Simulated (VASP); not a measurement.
# ZrAs (F-43m) in VASP: further runs, part 2 of 2

VASP 6.6.1. Earlier steps stand in the parts before.

**3. Single point, PBE (26.26 Å³/atom)**

This run uses another cell than the first one, of 26.26 Å³/atom.

INCAR

```
  PREC = Accurate
  ENCUT = 500
  EDIFF = 1E-6
  ISMEAR = 0
  SIGMA = 0.05
  LREAL = F
  LASPH = T
  NELM = 120
  ALGO = Normal
  ISIF = 2
  LWAVE = F
  LCHARG = F
  GGA = PE
  NBANDS = 16
  GGA_COMPAT = F
```

KPOINTS

```
Automatic mesh
0
Gamma
  10 10 10
```

POSCAR

```
ZrAs
1.0
    0.0000000000      2.9724544989      2.9724544989
    2.9724544989      0.0000000000      2.9724544989
    2.9724544989      2.9724544989      0.0000000000
Zr As
1 1
Direct
    0.0000000000      0.0000000000      0.0000000000
    0.2500000000      0.2500000000      0.2500000000
```

Potentials or basis: VASP PAW PBE potentials, release 64 (Zr_sv, As).

Command:

```
$ cat potpaw_PBE.64/Zr_sv/POTCAR potpaw_PBE.64/As/POTCAR > POTCAR
$ mpirun -np 1 vasp_std > vasp.out
```

OUTCAR:

```text
PREC = Accurate
   ENCUT = 500
   EDIFF = 1E-6
   ISMEAR = 0
   LREAL = F
   LASPH = T
   NELM = 120
   ISIF = 2
   GGA = PE

 ion  position               nearest neighbor table
   1  0.000  0.000  0.000-   2 2.57   2 2.57   2 2.57   2 2.57
   2  0.250  0.250  0.250-   1 2.57   1 2.57   1 2.57   1 2.57

  LATTYP: Found a face centered cubic cell.
 ALAT       =     5.9449089978

  Lattice vectors:

 A1 = (   0.0000000000,   2.9724544989,   2.9724544989)
 A2 = (   2.9724544989,   0.0000000000,   2.9724544989)
 A3 = (   2.9724544989,   2.9724544989,   0.0000000000)

Analysis of symmetry for initial positions (statically):
=====================================================================
 Subroutine PRICEL returns:
 Original cell was already a primitive cell.

 Routine SETGRP: Setting up the symmetry group for a
 face centered cubic supercell.

 Subroutine GETGRP returns: Found 24 space group operations
 (whereof 24 operations were pure point group operations)
 out of a pool of 48 trial point group operations.

The static configuration has the point symmetry T_d .

Analysis of symmetry for dynamics (positions and initial velocities):
=====================================================================
 Subroutine PRICEL returns:
 Original cell was already a primitive cell.

 Routine SETGRP: Setting up the symmetry group for a
 face centered cubic supercell.

 Subroutine GETGRP returns: Found 24 space group operations
 (whereof 24 operations were pure point group operations)
 out of a pool of 48 trial point group operations.

The dynamic configuration has the point symmetry T_d .

 Subroutine INISYM returns: Found 24 space group operations
 (whereof 24 operations are pure point group operations),
 and found     1 'primitive' translations

----------------------------------------------------------------------------------------

                                     Primitive cell

  volume of cell :      52.5262

[... 107 lines left out ...]
     AMIX     =   0.40;   BMIX     =  1.00
     AMIX_MAG =   1.60;   BMIX_MAG =  1.00
  volume/ion in A,a.u.               =      26.26       177.23
  Fermi-wavevector in a.u.,A,eV,Ry     =   1.123999  2.124050 17.189243  1.263374
  Thomas-Fermi vector in A             =   2.260668
   LORBIT       =      0    0 simple, 1 ext, 2 COOP (PROOUT), +10 PAW based schemes
   GGA     = PE    functional components
   LHFCALC =     F    Hartree Fock is set to
   AEXX    =    0.0000 exact exchange contribution
   IVDW    =     0    specifies the selected vdW correction
   LEPSILON=     F    determine dielectric tensor
   LRPA    =     F    only Hartree local field effects (RPA)
 non-spin polarized calculation
 Gauss-broadening in eV      SIGMA  =   0.05
  energy-cutoff  :      500.00
  volume of cell :       52.53
 maximum number of plane-waves:      1363
   NGX = 15   NGY = 15   NGZ = 15

 number of electron      17.0000000 magnetization

 Free energy of the ion-electron system (eV)
  ---------------------------------------------------
  ext. energy  EPLUGINS =         0.00000000
  ---------------------------------------------------
  free energy    TOTEN  =       -14.04958513 eV

  energy without entropy =      -14.04810771  energy(sigma->0) =      -14.04884642

 E-fermi :   5.6447     XC(G=0):  -9.5892

 val. band max:        5.6354786939   @ k =   0.2000   0.2000   0.0000
 cond. band min:       5.6971017224   @ k =  -0.3000   0.3000   0.0000
 fundamental gap:      0.0616230285
 Fermi energy:         5.6446978928

 k-point     1 :       0.0000    0.0000    0.0000
  band No.  band energies     occupation
      1     -43.9786      2.00000
      2     -22.0090      2.00000
      3     -22.0090      2.00000
      4     -22.0090      2.00000
      5      -5.9043      2.00000
      6       2.4716      2.00000
[... 433 lines left out ...]
      3     -22.0379      2.00000
      4     -22.0353      2.00000
      5      -5.0577      2.00000
      6       1.3672      2.00000
[... 8 lines left out ...]
     15      13.2319      0.00000
     16      15.2050      0.00000

 [... further k-points ...]

------------------------ aborting loop because EDIFF is reached ----------------------------------------

  FORCE on cell =-STRESS in cart. coord.  units (eV):
  Direction    XX          YY          ZZ          XY          YZ          ZX
  --------------------------------------------------------------------------------------
  -------------------------------------------------------------------------------------
  Total        1.6205038      1.6205038      1.6205038      0.0000000      0.0000000      0.0000000
  in kB       49.4293613     49.4293613     49.4293613      0.0000000      0.0000000      0.0000000
  external PRESSURE =      49.4293613 kB  Pullay stress =       0.0000000 kB

 VOLUME and BASIS-vectors are now :
 -----------------------------------------------------------------------------
  energy-cutoff  :      500.00
  volume of cell :       52.53
      direct lattice vectors                 reciprocal lattice vectors
     0.000000000  2.972454499  2.972454499    -0.168211154  0.168211154  0.168211154
     2.972454499  0.000000000  2.972454499     0.168211154 -0.168211154  0.168211154
     2.972454499  2.972454499  0.000000000     0.168211154  0.168211154 -0.168211154

 POSITION                                       TOTAL-FORCE (eV/Angst)
 -----------------------------------------------------------------------------------
      0.00000      0.00000      0.00000        -0.000000      0.000000     -0.000000
      1.48623      1.48623      1.48623         0.000000     -0.000000      0.000000
 -----------------------------------------------------------------------------------
    total drift:                               -0.000000     -0.000000     -0.000000

  FREE ENERGIE OF THE ION-ELECTRON SYSTEM (eV)
  ---------------------------------------------------
  free  energy   TOTEN  =       -14.0495851280 eV

  energy  without entropy=      -14.0481077079  energy(sigma->0) =      -14.04884642
```

OSZICAR:

```text
N       E                     dE             d eps       ncg     rms          rms(c)
DAV:   1     0.105305507400E+03    0.10531E+03   -0.76173E+03  1504   0.909E+02
DAV:   2    -0.102776620207E+02   -0.11558E+03   -0.10999E+03  1992   0.244E+02
DAV:   3    -0.152702776675E+02   -0.49926E+01   -0.49513E+01  2584   0.421E+01
DAV:   4    -0.153193784035E+02   -0.49101E-01   -0.49093E-01  1840   0.427E+00
DAV:   5    -0.153203018306E+02   -0.92343E-03   -0.92342E-03  2264   0.412E-01    0.120E+01
DAV:   6    -0.140531446956E+02    0.12672E+01   -0.21272E+00  1632   0.100E+01    0.427E+00
DAV:   7    -0.140431613207E+02    0.99834E-02   -0.24201E-01  2064   0.297E+00    0.173E+00
DAV:   8    -0.140515243718E+02   -0.83631E-02   -0.42683E-02  1576   0.161E+00    0.293E-01
DAV:   9    -0.140495631435E+02    0.19612E-02   -0.51086E-03  1840   0.565E-01    0.115E-01
DAV:  10    -0.140495808921E+02   -0.17749E-04   -0.42910E-04  1856   0.157E-01    0.304E-02
DAV:  11    -0.140495842465E+02   -0.33544E-05   -0.14236E-05  2056   0.333E-02    0.596E-03
DAV:  12    -0.140495851280E+02   -0.88152E-06   -0.49998E-07  1416   0.623E-03
   1 F= -.14049585E+02 E0= -.14048846E+02  d E =-.147742E-02
```

stdout:

```text
POSCAR found type information on POSCAR ZrAs
 POSCAR found :  2 types and       2 ions
 scaLAPACK will be used
 LDA part: xc-table for (Slater+PW92), standard interpolation
 POSCAR, INCAR and KPOINTS ok, starting setup
 FFT: planning ... GRIDC
 FFT: planning ... GRID_SOFT
 FFT: planning ... GRID
 WAVECAR not read
 entering main loop
```

Run time: 33 s. Hardware: 1 thread of Intel Xeon 8481C, shared host; peak memory 0.19 GiB.

What came out:

* Free energy: -14.0496 eV
* Pressure: 4.9 GPa
* Band gap on the k mesh: zero (an odd number of electrons rules out a gap without spin polarisation)

Levels at points of the mesh, in eV from the Fermi level:
| k point | band 6 | band 7 | band 8 | band 9 | band 10 | band 11 |
| --- | --- | --- | --- | --- | --- | --- |
| (0.00, 0.00, 0.00) | -3.17 | -3.17 | -3.17 | 0.73 | 0.73 | 1.77 |
| (0.50, 0.00, 0.00) | -3.98 | -2.78 | -2.78 | 1.13 | 1.13 | 1.20 |
| (0.50, 0.50, 0.00) | -4.47 | -1.93 | -1.93 | -0.71 | 1.35 | 1.62 |

Caveat: the cell stands under pressure; an odd number of electrons without spin polarisation forces a metal; a magnetic or distorted state may lie lower.

**4. Single point, LDA**

INCAR

```
SYSTEM = ZrAs
ALGO = Normal ; EDIFF = 1E-6
ENCUT = 500 ; GGA_COMPAT = .False.
ISIF = 2 ; ISMEAR = 0
LASPH = .True. ; LCHARG = .True.
LELF = .True. ; LREAL = .False.
LVHAR = .True. ; LWAVE = .False.
NBANDS = 16 ; NELM = 120
PREC = Accurate ; SIGMA = 0.05
```

KPOINTS

```
k-points
0
Gamma
  10 10 10
  0 0 0
```

POSCAR

```
ZrAs
1.0
    0.0000000000      3.0290372385      3.0290372385
    3.0290372385      0.0000000000      3.0290372385
    3.0290372385      3.0290372385      0.0000000000
Zr As
1 1
Direct
    0.0000000000      0.0000000000      0.0000000000
    0.2500000000      0.2500000000      0.2500000000
```

Potentials or basis: VASP PAW LDA potentials, release 64 (Zr_sv, As).

Command:

```
$ cat potpaw_LDA.64/Zr_sv/POTCAR potpaw_LDA.64/As/POTCAR > POTCAR
$ mpirun -np 1 vasp_std > vasp.out
```

It took 18 s on 1 thread of Intel Xeon 8481C, shared host; peak memory 0.18 GiB.

The run converged. Its results:

- Free energy: -15.4545 eV
- Pressure: -4.2 GPa
- Band gap on the k mesh: zero (an odd number of electrons rules out a gap without spin polarisation)

Levels at points of the mesh, in eV from the Fermi level:
| k point | band 6 | band 7 | band 8 | band 9 | band 10 | band 11 |
| --- | --- | --- | --- | --- | --- | --- |
| (0.00, 0.00, 0.00) | -3.01 | -3.01 | -3.01 | 0.63 | 0.63 | 1.52 |
| (0.50, 0.00, 0.00) | -3.84 | -2.65 | -2.65 | 1.00 | 1.00 | 1.08 |
| (0.50, 0.50, 0.00) | -4.28 | -1.89 | -1.89 | -0.63 | 1.14 | 1.43 |

Caveat: the cell stands under tension; an odd number of electrons without spin polarisation forces a metal; a magnetic or distorted state may lie lower.

**5. Overview**

```tsv
level	potentials or basis	cell	gap on the mesh (eV)	pressure (GPa)
PBE	VASP PAW PBE potentials, release 64 (Zr_sv, As)	a = 4.284 Å, angles 60.0°, 2 atoms	none	0.2
PBE	VASP PAW PBE potentials, release 64 (Zr_sv, As)	a = 4.204 Å, angles 60.0°, 2 atoms	none	4.9
LDA	VASP PAW LDA potentials, release 64 (Zr_sv, As)	a = 4.284 Å, angles 60.0°, 2 atoms	none	-4.2
```

Alike in all rows: task single point; no spin polarisation; k mesh 10 × 10 × 10; cutoff (eV) 500; smearing gaussian 0.05 eV.

Caveats: an odd number of electrons without spin polarisation forces a metal; a magnetic or distorted state may lie lower; the cell stands under pressure (at least some runs); the cell stands under tension (at least some runs).

Absolute energies hang on the potentials; compare differences alone.

The gap in the log of VASP goes by the Fermi energy; the results here count the filled bands.